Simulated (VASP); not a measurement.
# CuF (P6_3/mmc) in VASP: a series of runs

The runs below take CuF through single point, with PBE, r2SCAN.

Program: VASP 6.6.1. These are calculated values, not measurements. Logs are shortened: lines on timing, memory, paths and dates and some standing lists are left out, and cuts for length are marked.

### Step 1. The cell of the first run

The structure is hexagonal, space group P6_3/mmc (No. 194). The conventional cell has a = 3.509 Å, b = 3.509 Å, c = 4.901 Å, α = 90.00°, β = 90.00°, γ = 120.00°. Cu (site symmetry -6m2) has 3 F at 2.03 Å as nearest neighbours. F (site symmetry -6m2) is surrounded by 3 Cu at 2.03 Å.

The cell was built by a generator and needn't be a form met in nature.

### Step 2. Single point, PBE (uniaxial_z strain -3.6%)

Contents of INCAR:

```
ALGO = Normal
EDIFF = 1E-6
ENCUT = 520
GGA = PE
ISIF = 2
ISMEAR = -1
LASPH = T
LCHARG = F
LREAL = F
LWAVE = F
NBANDS = 26
NELM = 60
PREC = Accurate
SIGMA = 0.02
```

Contents of KPOINTS:

```
k-points
0
Gamma
  12 12 6
```

Contents of POSCAR:

```
CuF
1.0
    3.5086571400      0.0000000000      0.0000000000
   -1.7543285700      3.0385862164      0.0000000000
    0.0000000000      0.0000000000      4.9010738687
Cu F
2 2
Direct
    0.3333333333      0.6666666667      0.2500000000
    0.6666666667      0.3333333333      0.7500000000
    0.6666666667      0.3333333333      0.2500000000
    0.3333333333      0.6666666667      0.7500000000
```

Potentials or basis: VASP PAW PBE potentials, release 64 (Cu, F).

On the command line:

```
> cat potpaw_PBE.64/Cu/POTCAR potpaw_PBE.64/F/POTCAR > POTCAR
> mpirun -np 1 vasp_std > vasp.out
```

OUTCAR:

```text
EDIFF = 1E-6
   ENCUT = 520
   GGA = PE
   ISIF = 2
   ISMEAR = -1
   LASPH = T
   LREAL = F
   NELM = 60
   PREC = Accurate

 ion  position               nearest neighbor table
   1  0.333  0.667  0.250-   3 2.03   3 2.03   3 2.03
   2  0.667  0.333  0.750-   4 2.03   4 2.03   4 2.03
   3  0.667  0.333  0.250-   1 2.03   1 2.03   1 2.03
   4  0.333  0.667  0.750-   2 2.03   2 2.03   2 2.03

  LATTYP: Found a hexagonal cell.
 ALAT       =     3.5086571400
 C/A-ratio  =     1.3968517507

  Lattice vectors:

 A1 = (   3.5086571400,   0.0000000000,   0.0000000000)
 A2 = (  -1.7543285700,   3.0385862164,   0.0000000000)
 A3 = (   0.0000000000,   0.0000000000,   4.9010738687)

Analysis of symmetry for initial positions (statically):
=====================================================================
 Subroutine PRICEL returns:
 Original cell was already a primitive cell.

 Routine SETGRP: Setting up the symmetry group for a
 hexagonal supercell.

 Subroutine GETGRP returns: Found 24 space group operations
 (whereof 12 operations were pure point group operations)
 out of a pool of 24 trial point group operations.

The static configuration has the point symmetry D_3d.
 The point group associated with its full space group is D_6h.

Analysis of symmetry for dynamics (positions and initial velocities):
=====================================================================
 Subroutine PRICEL returns:
 Original cell was already a primitive cell.

 Routine SETGRP: Setting up the symmetry group for a
 hexagonal supercell.

 Subroutine GETGRP returns: Found 24 space group operations
 (whereof 12 operations were pure point group operations)
 out of a pool of 24 trial point group operations.

The dynamic configuration has the point symmetry D_3d.
 The point group associated with its full space group is D_6h.

 Subroutine INISYM returns: Found 24 space group operations
 (whereof 12 operations are pure point group operations),
 and found     1 'primitive' translations

----------------------------------------------------------------------------------------

                                     Primitive cell

  volume of cell :      52.2521

  direct lattice vectors                    reciprocal lattice vectors
     3.508657140  0.000000000  0.000000000     0.285009324  0.164550210  0.000000000
    -1.754328570  3.038586216  0.000000000     0.000000000  0.329100420  0.000000000
     0.000000000  0.000000000  4.901073869     0.000000000  0.000000000  0.204036917

  length of vectors
     3.508657140  3.508657140  4.901073869     0.329100420  0.329100420  0.204036917

  position of ions in fractional coordinates (direct lattice)
     0.333333333  0.666666667  0.250000000
     0.666666667  0.333333333  0.750000000
     0.666666667  0.333333333  0.250000000
     0.333333333  0.666666667  0.750000000

  ion indices of the primitive-cell ions
   primitive index   ion index
                 1           1
                 2           2
                 3           3
                 4           4

----------------------------------------------------------------------------------------

 KPOINTS: k-points

Automatic generation of k-mesh.
 Grid dimensions read from file:
 generate k-points for:   12   12    6

 Generating k-lattice:

  Cartesian coordinates                     Fractional coordinates (reciprocal lattice)
     0.023750777  0.013712517  0.000000000     0.083333333  0.000000000  0.000000000
     0.000000000  0.027425035  0.000000000     0.000000000  0.083333333  0.000000000
     0.000000000  0.000000000  0.034006153     0.000000000  0.000000000  0.166666667

  Length of vectors
     0.027425035  0.027425035  0.034006153

  Shift w.r.t. Gamma in fractional coordinates (k-lattice)
     0.000000000  0.000000000  0.000000000

 Subroutine IBZKPT returns following result:
 ===========================================

 Found     76 irreducible k-points:

 Following reciprocal coordinates:
            Coordinates               Weight
  0.000000  0.000000  0.000000      1.000000
  0.083333  0.000000  0.000000      6.000000
  0.166667  0.000000  0.000000      6.000000
  0.250000  0.000000  0.000000      6.000000
  0.333333 -0.000000  0.000000      6.000000
  0.416667  0.000000  0.000000      6.000000
[... 16 lines left out ...]
  0.250000  0.000000  0.166667     12.000000
  0.333333 -0.000000  0.166667     12.000000
 [... further k-points ...]
   k-points           NKPTS =     76   k-points in BZ     NKDIM =     76   number of bands    NBANDS=     26
   number of dos      NEDOS =    301   number of ions     NIONS =      4
   total plane-waves  NPLWV =  28224
   dimension x,y,z NGX =    28 NGY =   28 NGZ =   36
   dimension x,y,z NGXF=    56 NGYF=   56 NGZF=   72
   ions per type =               2   2
   NGX,Y,Z   is equivalent  to a cutoff of  13.27, 13.27, 12.21 a.u.
   NGXF,Y,Z  is equivalent  to a cutoff of  26.53, 26.53, 24.42 a.u.
 SYSTEM =  unknown system
   PREC   = accura    normal or accurate (medium, high low for compatibility)
   ISTART =      0    job   : 0-new  1-cont  2-samecut
   ICHARG =      2    charge: 1-file 2-atom 10-const
   ISPIN  =      1    spin polarized calculation?
   LNONCOLLINEAR =      F non collinear calculations
   LSORBIT =      F    spin-orbit coupling
   LASPH  =      T    aspherical Exc in radial PAW
   ENCUT  =  520.0 eV  38.22 Ry    6.18 a.u.   6.52  6.52  9.11*2*pi/ulx,y,z
   NELM   =     60;   NELMIN=  2; NELMDL= -5     # of ELM steps
   EDIFF  = 0.1E-05   stopping-criterion for ELM
   LREAL  =      F    real-space projection
   EDIFFG = 0.1E-04   stopping-criterion for IOM
   NSW    =      0    number of steps for IOM
   IBRION =     -1    ionic relax: 0-MD 1-quasi-New 2-CG
   NFREE  =      0    steps in history (QN), initial steepest desc. (CG)
   ISIF   =      2    stress and relaxation
   ISYM   =      2    0-nonsym 1-usesym 2-fastsym
   POTIM  = 0.5000    time-step for ionic-motion
   TEBEG  =    0.0;   TEEND  =   0.0 temperature during run
   PSTRESS=    0.0 pullay stress
   NELECT =      36.0000    total number of electrons
   NUPDOWN=      -1.0000    fix difference up-down
   EMIN   =  10.00;   EMAX   =-10.00  energy-range for DOS
   EFERMI =   0.00;   METHOD = LEGACY
   ISMEAR =    -1;   SIGMA  =   0.02  broadening in eV -4-tet -1-fermi 0-gaus
   EFERMI_NEDOS =   21; number of points for ismear=-14 and -15
   IALGO  =     38    algorithm
   IMIX   =      4    mixing-type and parameters
     AMIX     =   0.40;   BMIX     =  1.00
     AMIX_MAG =   1.60;   BMIX_MAG =  1.00
  volume/ion in A,a.u.               =      13.06        88.15
  Fermi-wavevector in a.u.,A,eV,Ry     =   1.445909  2.732373 28.445075  2.090654
  Thomas-Fermi vector in A             =   2.564038
   LORBIT       =      0    0 simple, 1 ext, 2 COOP (PROOUT), +10 PAW based schemes
   GGA     = PE    functional components
   LHFCALC =     F    Hartree Fock is set to
   AEXX    =    0.0000 exact exchange contribution
   IVDW    =     0    specifies the selected vdW correction
   LEPSILON=     F    determine dielectric tensor
   LRPA    =     F    only Hartree local field effects (RPA)
 non-spin polarized calculation
  energy-cutoff  :      520.00
  volume of cell :       52.25
 maximum number of plane-waves:      1447
 NGX is ok and might be reduce to    28
   NGX = 13   NGY = 13   NGZ = 19

 number of electron      35.9999965 magnetization

 Free energy of the ion-electron system (eV)
  ---------------------------------------------------
  ext. energy  EPLUGINS =         0.00000000
  ---------------------------------------------------
  free energy    TOTEN  =       -14.16516690 eV

  energy without entropy =      -14.16000474  energy(sigma->0) =      -14.16258582

 E-fermi :   3.5918     XC(G=0): -10.2395

 val. band max:        3.5904401383   @ k =   0.0833   0.0000   0.0000
 cond. band min:       3.5969570051   @ k =   0.0000   0.0000   0.0000
 fundamental gap:      0.0065168668
 Fermi energy:         3.5917628600

 k-point     1 :       0.0000    0.0000    0.0000
  band No.  band energies     occupation
      1     -21.3218      2.00000
      2     -21.0402      2.00000
      3      -3.5923      2.00000
      4      -3.2933      2.00000
      5      -3.2933      2.00000
      6      -3.0555      2.00000
[... 18 lines left out ...]
     25      15.5780      0.00000
     26      17.9638      0.00000

 k-point     2 :       0.0833    0.0000    0.0000
  band No.  band energies     occupation
      1     -21.3103      2.00000
      2     -21.0375      2.00000
      3      -3.5639      2.00000
      4      -3.3364      2.00000
      5      -3.2917      2.00000
      6      -3.1253      2.00000
[... 18 lines left out ...]
     25      15.9489      0.00000
     26      18.8131      0.00000

 k-point     3 :       0.1667    0.0000    0.0000
  band No.  band energies     occupation
      1     -21.2800      2.00000
      2     -21.0321      2.00000
      3      -3.4810      2.00000
      4      -3.4718      2.00000
      5      -3.2833      2.00000
      6      -3.2688      2.00000
[... 18 lines left out ...]
     25      16.6818      0.00000
     26      17.0645      0.00000

 k-point     4 :       0.2500    0.0000    0.0000
  band No.  band energies     occupation
      1     -21.2359      2.00000
      2     -21.0269      2.00000
      3      -3.6744      2.00000
      4      -3.3920      2.00000
      5      -3.3511      2.00000
      6      -3.2651      2.00000
[... 18 lines left out ...]
     25      15.4426      0.00000
     26      17.5562      0.00000
[... 496 lines left out ...]
      1     -21.2626      2.00000
      2     -21.0478      2.00000
      3      -3.6041      2.00000
      4      -3.3716      2.00000
      5      -3.2655      2.00000
      6      -3.2395      2.00000
[... 18 lines left out ...]
     25      16.2530      0.00000
     26      16.6485      0.00000

 k-point    23 :       0.2500    0.0000    0.1667
  band No.  band energies     occupation
      1     -21.2212      2.00000
      2     -21.0400      2.00000
      3      -3.7448      2.00000
      4      -3.5130      2.00000
      5      -3.2432      2.00000
      6      -3.1769      2.00000
[... 18 lines left out ...]
     25      15.4953      0.00000
     26      16.7581      0.00000

 k-point    24 :       0.3333   -0.0000    0.1667
  band No.  band energies     occupation
      1     -21.1755      2.00000
      2     -21.0358      2.00000
      3      -3.9126      2.00000
      4      -3.6024      2.00000
      5      -3.2163      2.00000
      6      -3.0616      2.00000
[... 18 lines left out ...]
     25      14.5437      0.00000
     26      17.0643      0.00000

 [... further k-points ...]
[... 5 lines left out ...]
  --------------------------------------------------------------------------------------
  -------------------------------------------------------------------------------------
  Total        2.2831382      2.2831382      2.1074235      0.0000000      0.0000000      0.0000000
  in kB       70.0066092     70.0066092     64.6187658      0.0000000      0.0000000      0.0000000
  external PRESSURE =      68.2106614 kB  Pullay stress =       0.0000000 kB

 VOLUME and BASIS-vectors are now :
 -----------------------------------------------------------------------------
  energy-cutoff  :      520.00
  volume of cell :       52.25
      direct lattice vectors                 reciprocal lattice vectors
     3.508657140  0.000000000  0.000000000     0.285009324  0.164550210  0.000000000
    -1.754328570  3.038586216  0.000000000     0.000000000  0.329100420  0.000000000
     0.000000000  0.000000000  4.901073869     0.000000000  0.000000000  0.204036917

 POSITION                                       TOTAL-FORCE (eV/Angst)
 -----------------------------------------------------------------------------------
     -0.00000      2.02572      1.22527         0.000000      0.000000      0.000000
      1.75433      1.01286      3.67581        -0.000000     -0.000000      0.000000
      1.75433      1.01286      1.22527         0.000000      0.000000      0.000000
     -0.00000      2.02572      3.67581        -0.000000     -0.000000     -0.000000
 -----------------------------------------------------------------------------------
    total drift:                                0.000000      0.000000     -0.000000

  FREE ENERGIE OF THE ION-ELECTRON SYSTEM (eV)
  ---------------------------------------------------
  free  energy   TOTEN  =       -14.1651668986 eV

  energy  without entropy=      -14.1600047390  energy(sigma->0) =      -14.16258582
```

Wall time 38 s (1 thread of Intel Xeon 6975P-C (Granite Rapids), shared host); peak memory 0.22 GiB.

What came out:

```
Free energy            : -14.1652 eV
Pressure               : 6.8 GPa
Band gap on the k mesh : none (metal or under the smearing width)
```

Caveat: the run has no spin polarisation; semilocal functionals often make such compounds metallic where correlation or magnetic order opens a gap, which also shifts bond lengths.

### Step 3. Single point, r2SCAN (biaxial_xy strain +2.9%)

Contents of POSCAR:

```
CuF
1.0
    3.6086538685      0.0000000000      0.0000000000
   -1.8043269342      3.1251859236      0.0000000000
    0.0000000000      0.0000000000      5.0825198265
Cu F
2 2
Direct
    0.3333333333      0.6666666667      0.2500000000
    0.6666666667      0.3333333333      0.7500000000
    0.6666666667      0.3333333333      0.2500000000
    0.3333333333      0.6666666667      0.7500000000
```

Contents of INCAR.step1:

```
SYSTEM = CuF
ALGO = Normal
EDIFF = 1E-4
ENCUT = 520
GGA = PE
ISMEAR = -1
LASPH = .True.
LCHARG = .False.
LREAL = .False.
LWAVE = .True.
NBANDS = 26
NELM = 60
PREC = Accurate
SIGMA = 0.02
```

Contents of INCAR.step2:

```
SYSTEM = CuF
ALGO = Normal
EDIFF = 1E-7
ENCUT = 520
ISIF = 2
ISMEAR = -1
ISTART = 1
LASPH = .True.
LCHARG = .False.
LMIXTAU = .True.
LREAL = .False.
LWAVE = .False.
METAGGA = R2SCAN
NBANDS = 26
NELM = 60
PREC = Accurate
SIGMA = 0.02
```

Contents of KPOINTS:

```
k-points
0
Gamma
  12 12 6
  0 0 0
```

Potentials or basis: VASP PAW PBE potentials, release 64 (Cu, F).

On the command line:

```
> cat potpaw_PBE.64/Cu/POTCAR potpaw_PBE.64/F/POTCAR > POTCAR
> cp INCAR.step1 INCAR
> mpirun -np 1 vasp_std > vasp.out
> cp INCAR.step2 INCAR
> mpirun -np 1 vasp_std > vasp.out
```

OUTCAR:

```text
SYSTEM = CuF
   EDIFF = 1E-7
   ENCUT = 520
   ISIF = 2
   ISMEAR = -1
   ISTART = 1
   LASPH = .True.
   LREAL = .False.
   METAGGA = R2SCAN
   NELM = 60
   PREC = Accurate

 ion  position               nearest neighbor table
   1  0.333  0.667  0.250-   3 2.08   3 2.08   3 2.08
   2  0.667  0.333  0.750-   4 2.08   4 2.08   4 2.08
   3  0.667  0.333  0.250-   1 2.08   1 2.08   1 2.08
   4  0.333  0.667  0.750-   2 2.08   2 2.08   2 2.08

  LATTYP: Found a hexagonal cell.
 ALAT       =     3.6086538685
 C/A-ratio  =     1.4084254162

  Lattice vectors:

 A1 = (   3.6086538685,   0.0000000000,   0.0000000000)
 A2 = (  -1.8043269342,   3.1251859236,   0.0000000000)
 A3 = (   0.0000000000,   0.0000000000,   5.0825198265)

Analysis of symmetry for initial positions (statically):
=====================================================================
 Subroutine PRICEL returns:
 Original cell was already a primitive cell.

 Routine SETGRP: Setting up the symmetry group for a
 hexagonal supercell.

 Subroutine GETGRP returns: Found 24 space group operations
 (whereof 12 operations were pure point group operations)
[... 165 lines left out ...]
  ext. energy  EPLUGINS =         0.00000000
  ---------------------------------------------------
  free energy    TOTEN  =       -31.57388212 eV

  energy without entropy =      -31.56996832  energy(sigma->0) =      -31.57192522

 E-fermi :   2.5668     XC(G=0): -10.2433

 val. band max:        2.5637990416   @ k =   0.0000   0.0000   0.5000
 cond. band min:       2.5698486682   @ k =   0.0833   0.0833   0.0000
 fundamental gap:      0.0060496266
 Fermi energy:         2.5668166727

 k-point     1 :       0.0000    0.0000    0.0000
  band No.  band energies     occupation
      1     -23.2907      2.00000
      2     -23.0946      2.00000
      3      -4.3481      2.00000
      4      -4.1140      2.00000
      5      -4.1140      2.00000
      6      -3.9107      2.00000
[... 685 lines left out ...]
     25      13.4798      0.00000
     26      16.0163      0.00000

 [... further k-points ...]
[... 5 lines left out ...]
  --------------------------------------------------------------------------------------
  -------------------------------------------------------------------------------------
  Total       -1.8615050     -1.8615050     -0.9235499     -0.0000000      0.0000000      0.0000000
  in kB      -52.0324917    -52.0324917    -25.8149198     -0.0000000      0.0000000      0.0000000
  external PRESSURE =     -43.2933011 kB  Pullay stress =       0.0000000 kB

 VOLUME and BASIS-vectors are now :
 -----------------------------------------------------------------------------
  energy-cutoff  :      520.00
  volume of cell :       57.32
      direct lattice vectors                 reciprocal lattice vectors
     3.608653868  0.000000000  0.000000000     0.277111642  0.159990481  0.000000000
    -1.804326934  3.125185924  0.000000000     0.000000000  0.319980963  0.000000000
     0.000000000  0.000000000  5.082519826     0.000000000  0.000000000  0.196752799

 POSITION                                       TOTAL-FORCE (eV/Angst)
 -----------------------------------------------------------------------------------
     -0.00000      2.08346      1.27063        -0.000000      0.000000      0.000000
      1.80433      1.04173      3.81189         0.000000      0.000000      0.000000
      1.80433      1.04173      1.27063        -0.000000      0.000000      0.000000
     -0.00000      2.08346      3.81189         0.000000     -0.000000      0.000000
 -----------------------------------------------------------------------------------
    total drift:                                0.000000     -0.000000      0.000000

  FREE ENERGIE OF THE ION-ELECTRON SYSTEM (eV)
  ---------------------------------------------------
  free  energy   TOTEN  =       -31.5738821197 eV

  energy  without entropy=      -31.5699683197  energy(sigma->0) =      -31.57192522
```

It took 3.4 min on 1 thread of Intel Xeon 6975P-C (Granite Rapids), shared host; peak memory 0.24 GiB.

What came out:

- Free energy: -31.5739 eV
- Pressure: -4.3 GPa
- Band gap on the k mesh: none (metal or under the smearing width)

Levels at points of the mesh, in eV from the Fermi level:
```tsv
k point	band 16	band 17	band 18	band 19	band 20	band 21
(0.00, 0.00, 0.00)	-0.02	-0.02	0.01	0.01	4.03	5.57
(0.50, 0.00, 0.00)	-0.59	-0.56	-0.45	3.35	4.14	6.74
(0.00, 0.00, 0.50)	0.00	0.00	0.00	0.89	0.89	9.89
(0.50, 0.00, 0.50)	-0.50	-0.41	-0.41	4.35	4.35	5.30
```

Caveat: the PAW data sets were made with another functional, which shifts forces and pressure a little; the run has no spin polarisation; semilocal functionals often make such compounds metallic where correlation or magnetic order opens a gap, which also shifts bond lengths.

[end of part 1 of 2]
